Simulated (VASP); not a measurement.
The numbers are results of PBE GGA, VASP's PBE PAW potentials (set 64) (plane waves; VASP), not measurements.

VASP input:

### KPOINTS
```
K-points
0
gamma
 5 7 1
```

**POSCAR**
```
AlN(110) slab
1.0
  4.4011424482   0.0000000000   0.0000000000
  0.0000000000   3.1120779699   0.0000000000
  0.0000000000   0.0000000000  30.6327944893
Al N
10 10
Direct
  0.0000000000   0.0000000000   0.7285840000
  0.5000000000   0.5000000000   0.6777880000
  0.0000000000   0.0000000000   0.6269910000
  0.5000000000   0.5000000000   0.5761950000
  0.0000000000   0.0000000000   0.5253980000
  0.5000000000   0.5000000000   0.4746020000
  0.0000000000   0.0000000000   0.4238050000
  0.5000000000   0.5000000000   0.3730090000
  0.0000000000   0.0000000000   0.3222120000
  0.5000000000   0.5000000000   0.2714160000
  0.2500000000   0.0000000000   0.6777880000
  0.7500000000   0.5000000000   0.7285840000
  0.2500000000   0.0000000000   0.5761950000
  0.7500000000   0.5000000000   0.6269910000
  0.2500000000   0.0000000000   0.4746020000
  0.7500000000   0.5000000000   0.5253980000
  0.2500000000   0.0000000000   0.3730090000
  0.7500000000   0.5000000000   0.4238050000
  0.2500000000   0.0000000000   0.2714160000
  0.7500000000   0.5000000000   0.3222120000
```

**INCAR**
```
SYSTEM  =  AlN(110) slab
PREC  =  Normal; ENCUT  =  450; LREAL  =  Auto
LASPH  =  .True.
EDIFF  =  1E-5; NELM  =  100; NELMIN  =  4
ALGO  =  Normal
ISMEAR  =  0; SIGMA  =  0.05
GGA  =  PE
IBRION  =  2; NSW  =  50; ISIF  =  2
EDIFFG  =  -0.03
LWAVE  =  .True.; LCHARG  =  .False.
DIPOL  =  0.5 0.5 0.5
LDIPOL  =  .True.; IDIPOL  =  3
```

POTCAR, in this order: Al N (PBE.64 set). Program: vasp_std.

Output of the run:

### OSZICAR
```
...
       N       E                     dE             d eps       ncg     rms          rms(c)
DAV:   1    -0.144679368750E+03   -0.58744E-02   -0.16280E+00  1224   0.612E+00    0.210E-01
DAV:   2    -0.144681049083E+03   -0.16803E-02   -0.29567E-02  1466   0.771E-01    0.150E-01
DAV:   3    -0.144680554034E+03    0.49505E-03   -0.16791E-03  1493   0.275E-01    0.990E-02
DAV:   4    -0.144680337311E+03    0.21672E-03   -0.10406E-03  1471   0.196E-01    0.471E-02
DAV:   5    -0.144680307879E+03    0.29432E-04   -0.30236E-04  1642   0.117E-01    0.313E-02
DAV:   6    -0.144680302834E+03    0.50446E-05   -0.99313E-05  1490   0.609E-02
   8 F= -.14468030E+03 E0= -.14468030E+03  d E =-.680660E-02
       N       E                     dE             d eps       ncg     rms          rms(c)
DAV:   1    -0.144680331901E+03   -0.24022E-04   -0.68384E-03  1272   0.397E-01    0.167E-02
DAV:   2    -0.144680337505E+03   -0.56043E-05   -0.11412E-04  1488   0.524E-02    0.103E-02
DAV:   3    -0.144680335454E+03    0.20513E-05   -0.98195E-06   960   0.233E-02    0.687E-03
DAV:   4    -0.144680334749E+03    0.70480E-06   -0.55844E-06   944   0.183E-02
   9 F= -.14468033E+03 E0= -.14468033E+03  d E =-.683852E-02
       N       E                     dE             d eps       ncg     rms          rms(c)
DAV:   1    -0.144682682979E+03   -0.23475E-02   -0.68030E-01  1224   0.395E+00    0.133E-01
DAV:   2    -0.144683542047E+03   -0.85907E-03   -0.12389E-02  1423   0.456E-01    0.897E-02
DAV:   3    -0.144683371198E+03    0.17085E-03   -0.28164E-04  1493   0.976E-02    0.562E-02
DAV:   4    -0.144683291782E+03    0.79416E-04   -0.45437E-04  1410   0.109E-01    0.202E-02
DAV:   5    -0.144683298041E+03   -0.62592E-05   -0.10637E-04  1350   0.497E-02    0.164E-02
DAV:   6    -0.144683298475E+03   -0.43391E-06   -0.10356E-05   786   0.158E-02
  10 F= -.14468330E+03 E0= -.14468330E+03  d E =-.296373E-02
       N       E                     dE             d eps       ncg     rms          rms(c)
DAV:   1    -0.144683540954E+03   -0.24291E-03   -0.14591E-01  1224   0.183E+00    0.627E-02
DAV:   2    -0.144683732443E+03   -0.19149E-03   -0.27007E-03  1442   0.213E-01    0.424E-02
DAV:   3    -0.144683695914E+03    0.36529E-04   -0.60406E-05  1480   0.457E-02    0.268E-02
DAV:   4    -0.144683679739E+03    0.16174E-04   -0.10376E-04  1431   0.517E-02    0.993E-03
DAV:   5    -0.144683681035E+03   -0.12952E-05   -0.22641E-05  1034   0.235E-02
  11 F= -.14468368E+03 E0= -.14468368E+03  d E =-.334629E-02
       N       E                     dE             d eps       ncg     rms          rms(c)
DAV:   1    -0.144684653956E+03   -0.97422E-03   -0.35573E-01  1224   0.280E+00    0.963E-02
DAV:   2    -0.144685066918E+03   -0.41296E-03   -0.61022E-03  1399   0.315E-01    0.589E-02
DAV:   3    -0.144684977238E+03    0.89680E-04   -0.14398E-04  1498   0.754E-02    0.371E-02
DAV:   4    -0.144684934551E+03    0.42688E-04   -0.17966E-04  1464   0.839E-02    0.122E-02
DAV:   5    -0.144684942787E+03   -0.82364E-05   -0.78919E-05  1381   0.400E-02
  12 F= -.14468494E+03 E0= -.14468494E+03  d E =-.126175E-02
       N       E                     dE             d eps       ncg     rms          rms(c)
DAV:   1    -0.144685081840E+03   -0.14729E-03   -0.37561E-01  1224   0.288E+00    0.101E-01
DAV:   2    -0.144685516524E+03   -0.43468E-03   -0.64843E-03  1396   0.324E-01    0.606E-02
DAV:   3    -0.144685419511E+03    0.97013E-04   -0.14751E-04  1488   0.778E-02    0.381E-02
DAV:   4    -0.144685375248E+03    0.44263E-04   -0.20430E-04  1464   0.901E-02    0.125E-02
DAV:   5    -0.144685384345E+03   -0.90973E-05   -0.89566E-05  1370   0.427E-02
  13 F= -.14468538E+03 E0= -.14468538E+03  d E =-.170331E-02
       N       E                     dE             d eps       ncg     rms          rms(c)
DAV:   1    -0.144686099221E+03   -0.72397E-03   -0.75453E-02  1245   0.131E+00    0.483E-02
DAV:   2    -0.144686195139E+03   -0.95918E-04   -0.13446E-03  1493   0.160E-01    0.292E-02
DAV:   3    -0.144686188431E+03    0.67079E-05   -0.90498E-05  1488   0.482E-02    0.191E-02
DAV:   4    -0.144686183678E+03    0.47530E-05   -0.15540E-05   922   0.190E-02
  14 F= -.14468618E+03 E0= -.14468618E+03  d E =-.799333E-03
       N       E                     dE             d eps       ncg     rms          rms(c)
DAV:   1    -0.144686691103E+03   -0.50267E-03   -0.67757E-01  1224   0.393E+00    0.135E-01
DAV:   2    -0.144687516775E+03   -0.82567E-03   -0.11760E-02  1512   0.472E-01    0.824E-02
DAV:   3    -0.144687438071E+03    0.78703E-04   -0.74708E-04  1493   0.139E-01    0.553E-02
DAV:   4    -0.144687380714E+03    0.57357E-04   -0.14403E-04  1466   0.550E-02    0.299E-02
DAV:   5    -0.144687363631E+03    0.17083E-04   -0.51223E-05  1394   0.551E-02    0.118E-02
DAV:   6    -0.144687366309E+03   -0.26782E-05   -0.41207E-05  1438   0.385E-02
  15 F= -.14468737E+03 E0= -.14468737E+03  d E =-.198196E-02
       N       E                     dE             d eps       ncg     rms          rms(c)
DAV:   1    -0.144687934967E+03   -0.57134E-03   -0.18405E-01  1236   0.206E+00    0.715E-02
DAV:   2    -0.144688200189E+03   -0.26522E-03   -0.32939E-03  1387   0.238E-01    0.432E-02
DAV:   3    -0.144688154686E+03    0.45503E-04   -0.77698E-05  1455   0.604E-02    0.262E-02
DAV:   4    -0.144688130991E+03    0.23695E-04   -0.88684E-05  1433   0.651E-02    0.815E-03
DAV:   5    -0.144688135938E+03   -0.49470E-05   -0.49480E-05  1212   0.322E-02
  16 F= -.14468814E+03 E0= -.14468814E+03  d E =-.769629E-03
       N       E                     dE             d eps       ncg     rms          rms(c)
DAV:   1    -0.144688154116E+03   -0.23125E-04   -0.28732E-01  1230   0.257E+00    0.889E-02
DAV:   2    -0.144688555817E+03   -0.40170E-03   -0.51529E-03  1393   0.297E-01    0.545E-02
DAV:   3    -0.144688481015E+03    0.74803E-04   -0.11247E-04  1474   0.743E-02    0.334E-02
DAV:   4    -0.144688442226E+03    0.38789E-04   -0.15557E-04  1439   0.886E-02    0.101E-02
DAV:   5    -0.144688452251E+03   -0.10026E-04   -0.92201E-05  1339   0.435E-02    0.125E-02
DAV:   6    -0.144688452108E+03    0.14290E-06   -0.16938E-06   790   0.686E-03
  17 F= -.14468845E+03 E0= -.14468845E+03  d E =-.108580E-02
       N       E                     dE             d eps       ncg     rms          rms(c)
DAV:   1    -0.144688640539E+03   -0.18829E-03   -0.72890E-02  1230   0.130E+00    0.453E-02
DAV:   2    -0.144688741270E+03   -0.10073E-03   -0.13426E-03  1450   0.152E-01    0.281E-02
DAV:   3    -0.144688727950E+03    0.13319E-04   -0.40478E-05  1336   0.334E-02    0.183E-02
DAV:   4    -0.144688721708E+03    0.62422E-05   -0.30117E-05  1096   0.272E-02
  18 F= -.14468872E+03 E0= -.14468872E+03  d E =-.269600E-03
       N       E                     dE             d eps       ncg     rms          rms(c)
DAV:   1    -0.144688747990E+03   -0.20039E-04   -0.15200E-02  1280   0.593E-01    0.216E-02
DAV:   2    -0.144688765906E+03   -0.17916E-04   -0.26111E-04  1477   0.697E-02    0.138E-02
DAV:   3    -0.144688763428E+03    0.24778E-05   -0.10132E-05   852   0.171E-02    0.878E-03
DAV:   4    -0.144688762510E+03    0.91753E-06   -0.74451E-06   895   0.133E-02
  19 F= -.14468876E+03 E0= -.14468876E+03  d E =-.310402E-03
       N       E                     dE             d eps       ncg     rms          rms(c)
DAV:   1    -0.144688883770E+03   -0.12034E-03   -0.15571E-02  1236   0.597E-01    0.219E-02
DAV:   2    -0.144688908179E+03   -0.24410E-04   -0.31118E-04  1453   0.741E-02    0.143E-02
DAV:   3    -0.144688904870E+03    0.33096E-05   -0.80170E-06   857   0.167E-02    0.950E-03
DAV:   4    -0.144688903084E+03    0.17855E-05   -0.12796E-05   836   0.189E-02
  20 F= -.14468890E+03 E0= -.14468890E+03  d E =-.140574E-03
```

File OUTCAR:
```
------------------------ aborting loop because EDIFF is reached ----------------------------------------
  FORCE on cell =-STRESS in cart. coord.  units (eV):
  Direction    XX          YY          ZZ          XY          YZ          ZX
  --------------------------------------------------------------------------------------
  Total       -0.9704208      1.9339475     -1.4822997      0.0000000      0.0000000      0.0000000
  in kB       -3.7056822      7.3850383     -5.6603603      0.0000000      0.0000000      0.0000000
  external PRESSURE =      -0.6603348 kB  Pullay stress =       0.0000000 kB
  volume of cell :      419.57
      direct lattice vectors                 reciprocal lattice vectors
     4.401142448  0.000000000  0.000000000     0.227213732  0.000000000  0.000000000
     0.000000000  3.112077970  0.000000000     0.000000000  0.321328710  0.000000000
     0.000000000  0.000000000 30.632794489     0.000000000  0.000000000  0.032644753
  FREE ENERGIE OF THE ION-ELECTRON SYSTEM (eV)
  ---------------------------------------------------
  free  energy   TOTEN  =      -144.6889030843 eV

  energy  without entropy=     -144.6889030843  energy(sigma->0) =     -144.68890308

 reached required accuracy - stopping structural energy minimisation
```
(Selected blocks of OUTCAR.)

File CONTCAR:
```
AlN(110) slab
   1.00000000000000
     4.4011424481999999    0.0000000000000000    0.0000000000000000
     0.0000000000000000    3.1120779699000001    0.0000000000000000
     0.0000000000000000    0.0000000000000000   30.6327944893000002
  Al              N
    10    10
Direct
     0.9592694689302167    0.0000000000000000    0.7221956447757065
     0.5025371617543168    0.5000000000000000    0.6795940740553852
     0.0026838325000620    0.0000000000000000    0.6267737075358959
     0.5040274401992614    0.5000000000000000    0.5764203529619101
     0.0039815710042709    0.0000000000000000    0.5253869359717273
     0.5039815710042710    0.5000000000000000    0.4746130640282729
     0.0040274401992613    0.0000000000000000    0.4235796470380897
     0.5026838325000621    0.5000000000000000    0.3732262924641043
     0.0025371617543172    0.0000000000000000    0.3204059259446149
     0.4592694689302168    0.5000000000000000    0.2778043552242933
     0.2563578470977023    0.0000000000000000    0.6783152808050793
     0.7612543990707263    0.5000000000000000    0.7284084966076666
     0.2537972151092123    0.0000000000000000    0.5762873711373468
     0.7521150305548374    0.5000000000000000    0.6272891298459484
     0.2539760337793932    0.0000000000000000    0.4745633676234081
     0.7539760337793932    0.5000000000000000    0.5254366323765920
     0.2521150305548374    0.0000000000000000    0.3727108701540515
     0.7537972151092122    0.5000000000000000    0.4237126288626533
     0.2612543990707264    0.0000000000000000    0.2715915033923334
     0.7563578470977022    0.5000000000000000    0.3216847191949208
```

At this cut-off the stress carries a Pulay error, which pulls relaxed volumes low.

The cell is a thin slab with vacuum, built from AlN (zinc blende, a metastable form; wurtzite is the usual one): (110) face.
